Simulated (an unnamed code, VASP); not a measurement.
## EuCo in VASP and in the unnamed code

```xyz
4
Lattice="0.0000 3.7222 3.7222 3.7222 0.0000 3.7222 3.7222 3.7222 0.0000" Properties=species:S:1:pos:R:3 pbc="T T T"
Eu    0.0000    0.0000    0.0000
Eu    1.8611    1.8611    1.8611
Co    3.7222    3.7222    3.7222
Co    5.5834    5.5834    5.5834
```

The cell was built by a generator and needn't be a form met in nature.

Alike in both runs: task single point; functional PBEsol; k mesh 4 × 4 × 4; collinear spin.

```csv
,VASP,unnamed code
version,VASP 6.6.1,unnamed code
potentials or method,"VASP PAW PBE potentials, release 64 (Eu, Co)",PAW plane waves
plane-wave cutoff (eV),520,420
occupations,"fermi-dirac, width 0.1 eV",fermi-dirac
valence electrons in the cell,52,68
```

The unnamed code gave:

```
gap on the k mesh at the Fermi level (eV)                     : none
pressure (GPa)                                                : -11.1
net moment per atom (μB)                                      : 2.84
size of the moment on the site where the two differ most (μB) : 6.96
```

Q: What did VASP give for the same quantities?

A: gap on the k mesh at the Fermi level (eV): none; pressure (GPa): -11.0; net moment per atom (μB): 2.85; size of the moment on the site where the two differ most (μB): 6.72.

Site moments also hang on the region over which each program counts them. A gap of «none» marks a metal or a gap that the smearing closes. The two sets of potentials don't hold the same shells in valence.

Caveats: the k mesh is coarse (spacing up to 0.37 Å⁻¹), so the values aren't converged; the PAW data sets were made with another functional, which shifts forces and pressure a little (VASP); spin-orbit coupling is left out, which moves the levels of the heavy elements; without U or exact exchange the f levels are misplaced, which can close gaps and shift moments and volumes. The state reached can hang on the start; a lower one may exist.

Time and hardware:

- unnamed code: 9.9 s of wall time on 1 thread of an Intel Xeon Platinum 8488C (Sapphire Rapids), started by `dft run input.yaml --threads 1 --pin off --max-ram 2560MiB --backend cpu --events-out ev --progress --plain --runs-dir out`.

Each run was timed once on a shared host, so it is rough. A time includes anything else that the run computed. The unnamed code was a development build. These times show the scale of the cost.
